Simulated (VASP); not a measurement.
# MoSeS in VASP: a series of runs

The runs below take MoSeS through single point, with PBE+D3(BJ).

Everything below comes from runs of VASP 6.6.1. Logs are shortened: lines on timing, memory, paths and dates and some standing lists are left out, and cuts for length are marked.

## (1) The slab as given

The cell holds a slab with vacuum, 3 atoms: a = 3.174 Å, b = 3.174 Å, c = 32.000 Å, α = 90.00°, β = 90.00°, γ = 120.00°.

The cell was built by a generator and needn't be a form met in nature.

## (2) Single point, PBE+D3(BJ)

File INCAR:

```
SYSTEM = MoSeS
PREC = Accurate ; ENCUT = 520
EDIFF = 1E-6 ; ISMEAR = 0
SIGMA = 0.1 ; LREAL = .False.
LASPH = .True. ; NELM = 80
ALGO = Fast ; ISIF = 2
LWAVE = .False. ; LCHARG = .False.
LDIPOL = .True. ; IDIPOL = 3
DIPOL = 0.5 0.5 0.500 ; GGA = PE
IVDW = 12 ; NBANDS = 20
```

File KPOINTS:

```
Automatic mesh
0
Gamma
  15 15 1
  0 0 0
```

File POSCAR:

```
MoSeS
1.0
    3.1742275654      0.0000000000      0.0000000000
   -1.5871137827      2.7489617091      0.0000000000
    0.0000000000      0.0000000000     32.0000000000
Mo S Se
1 1 1
Direct
    0.0000000000      0.0000000000      0.5024804240
    0.3333333333      0.6666666667      0.5512494468
    0.6666666667      0.3333333333      0.4462701291
```

Potentials or basis: VASP PAW PBE potentials, release 64 (Mo_sv, S, Se).

Command:

```bash
cat potpaw_PBE.64/Mo_sv/POTCAR potpaw_PBE.64/S/POTCAR potpaw_PBE.64/Se/POTCAR > POTCAR
mpirun -np 1 vasp_std > vasp.out
```

OUTCAR:

```text
SYSTEM = MoSeS
   PREC = Accurate
   ENCUT = 520
   EDIFF = 1E-6
   ISMEAR = 0
   LREAL = .False.
   LASPH = .True.
   NELM = 80
   ISIF = 2
   GGA = PE
   IVDW = 12
 IVDW          = 12

 ion  position               nearest neighbor table
   1  0.000  0.000  0.502-   2 2.41   2 2.41   2 2.41   3 2.57   3 2.57   3 2.57
   2  0.333  0.667  0.551-   1 2.41   1 2.41   1 2.41
   3  0.667  0.333  0.446-   1 2.57   1 2.57   1 2.57

  LATTYP: Found a hexagonal cell.
 ALAT       =     3.1742275654
 C/A-ratio  =    10.0811927755

  Lattice vectors:

 A1 = (   3.1742275654,   0.0000000000,   0.0000000000)
 A2 = (  -1.5871137827,   2.7489617091,   0.0000000000)
 A3 = (   0.0000000000,   0.0000000000,  32.0000000000)

Analysis of symmetry for initial positions (statically):
=====================================================================
 Subroutine PRICEL returns:
 Original cell was already a primitive cell.

 Routine SETGRP: Setting up the symmetry group for a
 hexagonal supercell.

 Subroutine GETGRP returns: Found  6 space group operations
 (whereof  6 operations were pure point group operations)
 out of a pool of 24 trial point group operations.

The static configuration has the point symmetry C_3v.

Analysis of symmetry for dynamics (positions and initial velocities):
=====================================================================
 Subroutine PRICEL returns:
 Original cell was already a primitive cell.

 Routine SETGRP: Setting up the symmetry group for a
 hexagonal supercell.

 Subroutine GETGRP returns: Found  6 space group operations
 (whereof  6 operations were pure point group operations)
 out of a pool of 24 trial point group operations.

The dynamic configuration has the point symmetry C_3v.

 Subroutine INISYM returns: Found  6 space group operations
 (whereof  6 operations are pure point group operations),
 and found     1 'primitive' translations

----------------------------------------------------------------------------------------

                                     Primitive cell

  volume of cell :     279.2266

  direct lattice vectors                    reciprocal lattice vectors
     3.174227565  0.000000000  0.000000000     0.315037274  0.181886855  0.000000000
    -1.587113783  2.748961709  0.000000000     0.000000000  0.363773710  0.000000000
     0.000000000  0.000000000 32.000000000     0.000000000  0.000000000  0.031250000

  length of vectors
     3.174227565  3.174227565 32.000000000     0.363773710  0.363773710  0.031250000

[... 88 lines left out ...]
   ISIF   =      2    stress and relaxation
   ISYM   =      2    0-nonsym 1-usesym 2-fastsym
   POTIM  = 0.5000    time-step for ionic-motion
   TEBEG  =    0.0;   TEEND  =   0.0 temperature during run
   PSTRESS=    0.0 pullay stress
   NELECT =      26.0000    total number of electrons
   NUPDOWN=      -1.0000    fix difference up-down
   EMIN   =  10.00;   EMAX   =-10.00  energy-range for DOS
   EFERMI =   0.00;   METHOD = LEGACY
   ISMEAR =     0;   SIGMA  =   0.10  broadening in eV -4-tet -1-fermi 0-gaus
   EFERMI_NEDOS =   21; number of points for ismear=-14 and -15
   IALGO  =     68    algorithm
   IMIX   =      4    mixing-type and parameters
     AMIX     =   0.40;   BMIX     =  1.00
     AMIX_MAG =   1.60;   BMIX_MAG =  1.00
  volume/ion in A,a.u.               =      93.08       628.10
  Fermi-wavevector in a.u.,A,eV,Ry     =   0.742017  1.402208  7.491216  0.550589
  Thomas-Fermi vector in A             =   1.836795
   LORBIT       =      0    0 simple, 1 ext, 2 COOP (PROOUT), +10 PAW based schemes
   GGA     = PE    functional components
   LHFCALC =     F    Hartree Fock is set to
   AEXX    =    0.0000 exact exchange contribution
   IVDW    =    12    specifies the selected vdW correction
   LEPSILON=     F    determine dielectric tensor
   LRPA    =     F    only Hartree local field effects (RPA)
 non-spin polarized calculation
 RMM-DIIS sequential band-by-band and
 Gauss-broadening in eV      SIGMA  =   0.10
  energy-cutoff  :      520.00
  volume of cell :      279.23
 maximum number of plane-waves:      7560
 NGX is ok and might be reduce to    24
   NGX = 11   NGY = 11   NGZ =119

 number of electron      26.0000000 magnetization

 dipolmoment           0.000000      0.000000      0.030599 electrons x Angstroem

 Free energy of the ion-electron system (eV)
  ---------------------------------------------------
  ext. energy  EPLUGINS =         0.00000000
  ---------------------------------------------------
  free energy    TOTEN  =       -20.14216770 eV

  energy without entropy =      -20.13828907  energy(sigma->0) =      -20.14022838

 E-fermi :  -2.3177     XC(G=0):  -2.5440

 val. band max:       -2.4224814682   @ k =   0.2667   0.2667   0.0000
 cond. band min:      -2.2865721441   @ k =   0.2000   0.2000   0.0000
 fundamental gap:      0.1359093241
 Fermi energy:        -2.3177098569

 k-point     1 :       0.0000    0.0000    0.0000
  band No.  band energies     occupation
      1     -63.9786      2.00000
      2     -38.0920      2.00000
      3     -37.9294      2.00000
      4     -37.9294      2.00000
      5     -17.4881      2.00000
      6     -16.3471      2.00000
[... 541 lines left out ...]
     19       4.2767      0.00000
     20       5.9000      0.00000

 [... further k-points ...]

------------------------ aborting loop because EDIFF is reached ----------------------------------------

 vacuum level on the upper side and lower side of the slab       (xc-potential included)         0.305        -0.319

 Edisp (eV)   -1.01692

 E8    (eV) :    -0.4545

  FORCE on cell =-STRESS in cart. coord.  units (eV):
  Direction    XX          YY          ZZ          XY          YZ          ZX
  --------------------------------------------------------------------------------------
  -------------------------------------------------------------------------------------
  Total       0.01481     0.01481     0.02598    -0.00000     0.00000     0.00000
  in kB       0.08496     0.08496     0.14909    -0.00000     0.00000     0.00000
  external pressure =        0.11 kB  Pullay stress =        0.00 kB

 VOLUME and BASIS-vectors are now :
 -----------------------------------------------------------------------------
  energy-cutoff  :      520.00
  volume of cell :      279.23
      direct lattice vectors                 reciprocal lattice vectors
     3.174227565  0.000000000  0.000000000     0.315037274  0.181886855  0.000000000
    -1.587113783  2.748961709  0.000000000     0.000000000  0.363773710  0.000000000
     0.000000000  0.000000000 32.000000000     0.000000000  0.000000000  0.031250000

 POSITION                                       TOTAL-FORCE (eV/Angst)
 -----------------------------------------------------------------------------------
      0.00000      0.00000     16.07937        -0.000000     -0.000000      0.039179
     -0.00000      1.83264     17.63998        -0.000000      0.000000     -0.008133
      1.58711      0.91632     14.28064         0.000000     -0.000000     -0.031046
 -----------------------------------------------------------------------------------
    total drift:                               -0.000000     -0.000000     -0.000006

  FREE ENERGIE OF THE ION-ELECTRON SYSTEM (eV)
  ---------------------------------------------------
  free  energy   TOTEN  =       -21.1590901245 eV

  energy  without entropy=      -21.1552114980  energy(sigma->0) =      -21.15715081

 vacuum level on the upper side and lower side of the slab         2.772         2.137
```

OSZICAR:

```text
N       E                     dE             d eps       ncg     rms          rms(c)
DAV:   1     0.149312029275E+03    0.14931E+03   -0.12588E+04  1504   0.963E+02
DAV:   2    -0.830785097749E+01   -0.15762E+03   -0.15269E+03  1548   0.203E+02
DAV:   3    -0.212281823179E+02   -0.12920E+02   -0.12816E+02  1480   0.529E+01
[... 14 lines left out ...]
RMM:  18    -0.201421281262E+02   -0.36944E-04   -0.23026E-06  1050   0.682E-03    0.294E-03
RMM:  19    -0.201421548504E+02   -0.26724E-04   -0.14048E-06  1023   0.389E-03    0.178E-03
RMM:  20    -0.201421613575E+02   -0.65071E-05   -0.31204E-07   774   0.213E-03    0.109E-03
RMM:  21    -0.201421667171E+02   -0.53596E-05   -0.20905E-07   664   0.165E-03    0.600E-04
RMM:  22    -0.201421676966E+02   -0.97947E-06   -0.38589E-08   514   0.108E-03
   1 F= -.21159090E+02 E0= -.21157151E+02  d E =-.387863E-02
```

Wall time 3.4 min (1 thread of Intel Xeon Platinum 8488C (Sapphire Rapids), shared host); peak memory 0.48 GiB.

Results:

- Free energy: -21.1591 eV
- Largest force: 0.039 eV/Å
- Band gap on the k mesh: none (metal or under the smearing width)
- Dispersion energy per atom: -0.339 eV

Forces on the atoms (eV/Å):
```
Mo   0.000  0.000  0.039
S    0.000  0.000 -0.008
Se   0.000  0.000 -0.031
```

## (3) Single point, PBE+D3(BJ)

This run uses another cell than the first one, of 93.33 Å³/atom, 1.003 times its volume.

File INCAR:

```
SYSTEM = MoSeS
  PREC = Accurate
  ENCUT = 520
  EDIFF = 1E-7
  ISMEAR = 0
  SIGMA = 0.1
  LREAL = .FALSE.
  LASPH = .TRUE.
  NELM = 100
  ALGO = Fast
  ISIF = 2
  LWAVE = .FALSE.
  LCHARG = .TRUE.
  LDIPOL = .TRUE.
  IDIPOL = 3
  DIPOL = 0.5 0.5 0.500
  GGA = PE
  IVDW = 12
  LELF = .TRUE.
  LVHAR = .TRUE.
  LVACPOTAV = .TRUE.
  NBANDS = 20
```

File KPOINTS:

```
Automatic mesh
0
G
  15 15 1
  0 0 0
```

File POSCAR:

```
MoSeS
1.0
    3.1785560659      0.0000000000      0.0000000000
   -1.5892780330      2.7527103004      0.0000000000
    0.0000000000      0.0000000000     32.0000000000
Mo S Se
1 1 1
Direct
    0.0000000000      0.0000000000      0.5023784114
    0.3333333333      0.6666666667      0.5511889225
    0.6666666667      0.3333333333      0.4464326660
```

Potentials or basis: VASP PAW PBE potentials, release 64 (Mo_sv, S, Se).

Command:

```bash
cat potpaw_PBE.64/Mo_sv/POTCAR potpaw_PBE.64/S/POTCAR potpaw_PBE.64/Se/POTCAR > POTCAR
mpirun -np 1 vasp_std > vasp.out
```

Wall time 3.8 min (1 thread of Intel Xeon Platinum 8488C (Sapphire Rapids), shared host); peak memory 0.48 GiB.

The run converged. Its results:

```
Free energy                     : -21.1585 eV
Largest force                   : 0.133 eV/Å
Band gap on the k mesh          : none (metal or under the smearing width)
Dispersion energy per atom      : -0.338 eV
Work function of the upper face : 5.09 eV
Work function of the lower face : 4.46 eV
```

Forces on the atoms (eV/Å):
```
Mo   0.000  0.000  0.133
S    0.000  0.000 -0.038
Se   0.000  0.000 -0.096
```

Levels at points of the mesh, in eV from the Fermi level:
| k point | band 11 | band 12 | band 13 | band 14 | band 15 | band 16 |
| --- | --- | --- | --- | --- | --- | --- |
| (0.00, 0.00, 0.00) | -1.17 | -0.78 | -0.78 | 0.45 | 0.45 | 3.32 |
